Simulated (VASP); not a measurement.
# Assorted molecules: harmonic vibrations of a molecule

PBE, harmonic vibrations, VASP 6.6.1. k mesh: 1 × 1 × 1. Cutoff, mesh and other numerical settings are chosen for each system.

| System | SMILES | Zero-point energy (eV) | Vibrational entropy at 298 K (meV/K) |
|---|---|---|---|
| GaPH₆ | [PH3+][GaH3-] | 1.232 | 0.516 |
| BPH₆ | [BH3-][PH3+] | 1.501 | 0.230 |
| GaCH₃Se | [CH2]1[GaH][Se]1 | 0.881 | 0.227 |
| CH₂I₂ | ICI | 0.714 | 0.216 |
| GeCH₅I | [CH3][GeH2][I] | 1.400 | 0.464 |
| KI | [K][I] | 0.011 | 0.101 |

## Input for GaPH₆

INCAR.step1:
```
PREC = Accurate
ENCUT = 300
EDIFF = 1E-8
ISMEAR = 0
SIGMA = 0.01
ISYM = 0
LREAL = F
LASPH = T
NELM = 100
ALGO = Normal
LWAVE = F
LCHARG = F
IBRION = 2
NSW = 60
ISIF = 2
EDIFFG = -0.002
POTIM = 0.5
```

INCAR.step2:
```
PREC = Accurate
ENCUT = 300
EDIFF = 1E-8
ISMEAR = 0
SIGMA = 0.01
ISYM = 0
LREAL = F
LASPH = T
NELM = 100
ALGO = Normal
LWAVE = F
LCHARG = F
IBRION = 5
NFREE = 2
POTIM = 0.015
NSW = 1
```

KPOINTS:
```
k-points
0
Gamma
  1 1 1
```

POSCAR.step1:
```
GaPH6
1.0
   14.0000000000      0.0000000000      0.0000000000
    0.0000000000     12.0000000000      0.0000000000
    0.0000000000      0.0000000000     13.0000000000
P Ga H
1 1 6
Direct
    0.4543250000      0.5036958300      0.4322423100
    0.5450607100      0.4988958300      0.5997807700
    0.3537607100      0.5100708300      0.4343500000
    0.4633178600      0.4138375000      0.3630115400
    0.4715678600      0.5912541700      0.3623192300
    0.5087464300      0.6145625000      0.6418961500
    0.6480964300      0.4921458300      0.5512961500
    0.4982535700      0.3889375000      0.6429115400
```

Commands (each step's output is kept before the next begins):
```
cat potpaw_PBE.64/P/POTCAR potpaw_PBE.64/Ga_d/POTCAR potpaw_PBE.64/H/POTCAR > POTCAR
cp INCAR.step1 INCAR
cp POSCAR.step1 POSCAR
mpirun -np 4 vasp_gam > vasp.out
cp CONTCAR POSCAR
cp INCAR.step2 INCAR
mpirun -np 4 vasp_gam > vasp.out
```

Time and hardware: 6 timed runs behind this (inputs of 2 to 8 atoms) took 3.5 to 50 min of wall time each (median 16 min), on 4 to 8 MPI ranks of various AMD EPYC and Intel Xeon processors. The hosts were shared, so the times are rough.
